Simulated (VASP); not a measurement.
**Ga2SbP (ordered alloy on zincblende lattice): gaps by functional in VASP**

```
P Sb Ga
1.0
     2.05021    1.18369    6.71188
    -2.05021    1.18369    6.71188
     0.00000   -2.36738    6.71188
P Sb Ga
1 1 2
Direct
  0.00031 0.00031 0.00031
  0.50041 0.50041 0.50041
  0.63198 0.63198 0.63198
  0.11730 0.11730 0.11730
```

All runs share this cell. Band v is the last that the valence electrons fill when counted band by band, and c is the next. A negative gap between them is a band overlap, as in a metal.

```
 level  gap (eV)  least direct gap (eV)  pressure (GPa)
   PBE     -0.09                   0.00             2.2
   LDA     -0.13                   0.00            -2.2
PBEsol     -0.13                   0.00            -0.5
```

Timing: 3 timed runs behind this (inputs of 4 atoms) took 5.4 to 6 min of wall time each, on one MPI rank of Intel Xeon Platinum 8488C. The hosts were shared with other jobs, which can slow a run.
